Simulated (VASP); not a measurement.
A convergence study with VASP on Al (fcc): a few settings are varied, all else stays as given below, so the limit is that of these other settings. The cell's lengths are 1 % over those of the tabulated start, so it is off equilibrium.

```yaml
crystal:
  lattice:
    - [0.00000, 2.04525, 2.04525]
    - [2.04525, 0.00000, 2.04525]
    - [2.04525, 2.04525, 0.00000]
  atoms:
    - { symbol: Al, position: [0.00000, 0.00000, 0.00000] }
```

Level of theory: LDA (Ceperley-Alder, Perdew-Zunger), VASP's LDA PAW potentials (set 64) (plane waves; VASP). The last row used: LREAL = Auto, 600 eV cut-off, 13×13×13 Γ-centred mesh, first-order Methfessel-Paxton smearing of 0.10 eV, potentials Al.

```tsv
setting	E (eV/atom)	pressure (GPa)	plane waves
ENCUT = 300, LREAL = .FALSE., PREC = Normal	-4.1611	-5.65	208
ENCUT = 400, LREAL = .FALSE., PREC = Normal	-4.1636	-5.60	331
ENCUT = 500, LREAL = .FALSE., PREC = Normal	-4.1638	-5.59	445
ENCUT = 600, LREAL = .FALSE., PREC = Normal	-4.1638	-5.59	584
ENCUT = 500, LREAL = .FALSE., PREC = Accurate	-4.1638	-5.59	445
ENCUT = 600, LREAL = .FALSE., PREC = Accurate	-4.1638	-5.59	584
ENCUT = 300, LREAL = Auto, PREC = Normal	-4.1619	-5.70	208
ENCUT = 400, LREAL = Auto, PREC = Normal	-4.1639	-5.61	331
ENCUT = 500, LREAL = Auto, PREC = Normal	-4.1644	-5.49	445
ENCUT = 600, LREAL = Auto, PREC = Normal	-4.1641	-5.91	584
ENCUT = 300, LREAL = Auto, PREC = Accurate	-4.1613	-5.63	208
ENCUT = 400, LREAL = Auto, PREC = Accurate	-4.1641	-5.60	331
ENCUT = 500, LREAL = Auto, PREC = Accurate	-4.1640	-5.47	445
ENCUT = 600, LREAL = Auto, PREC = Accurate	-4.1639	-5.54	584
```

With LREAL = .FALSE. the pressure settles at -5.59 GPa from 500 eV on. With LREAL = Auto it scatters between -5.47 and -5.91 GPa at 500 and 600 eV: this is a numerical error of the real-space projection, which a higher cut-off doesn't remove here.

Left out are rungs that failed or repeat a setting and relaxations that didn't move; long series are thinned to 24 rows.

The compound is Al in the fcc structure. The cell was not relaxed at this level.
